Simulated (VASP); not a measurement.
Here is the system:

```xyz
3
Lattice="4.0386 0.0000 0.0000 -2.0193 3.4975 0.0000 0.0000 0.0000 5.0553" Properties=species:S:1:pos:R:3 pbc="T T T"
Pd     4.0386     0.0000     0.0000
Te     0.0000     2.3317     1.3512
Te     2.0193     1.1658     3.7041
```

Method: PBEsol GGA, VASP's PBE PAW potentials (set 64) (plane waves; VASP 6.6.1). Settings: 530 eV cut-off, 8×8×6 Γ-centred mesh, first-order Methfessel-Paxton smearing of 0.10 eV, potentials Pd Te.

Finite-difference elastic constants of metals are sensitive to mesh and smearing; shear constants can be off by tens of GPa.

**Question.** Give the elastic stiffness tensor with the ions relaxed (GPa, in the frame of the cell).

**Answer.** 
|  | xx | yy | zz | yz | xz | xy |
|---|---|---|---|---|---|---|
| xx | 121 | 65.9 | 47.0 | -3.7 | 0.0 | 0.0 |
| yy | 65.9 | 121 | 47.0 | 3.7 | 0.0 | 0.0 |
| zz | 47.0 | 47.0 | 83.2 | 0.0 | 0.0 | 0.0 |
| yz | -3.7 | 3.7 | 0.0 | 30.9 | 0.0 | 0.0 |
| xz | 0.0 | 0.0 | 0.0 | 0.0 | 30.9 | -3.7 |
| xy | 0.0 | 0.0 | 0.0 | 0.0 | -3.7 | 27.4 |

**Question.** Predict the Hill bulk modulus, Hill shear modulus, Young's modulus, Poisson's ratio.

**Answer.** 
```
Property               Value
------------------  --------
Hill bulk modulus   69.5 GPa
Hill shear modulus  28.4 GPa
Young's modulus     75.0 GPa
Poisson's ratio        0.320
```

The structure comes from a measured Te2Pd entry (P-3m1) of the Crystallography Open Database, whose conditions weren't checked. It was relaxed first.
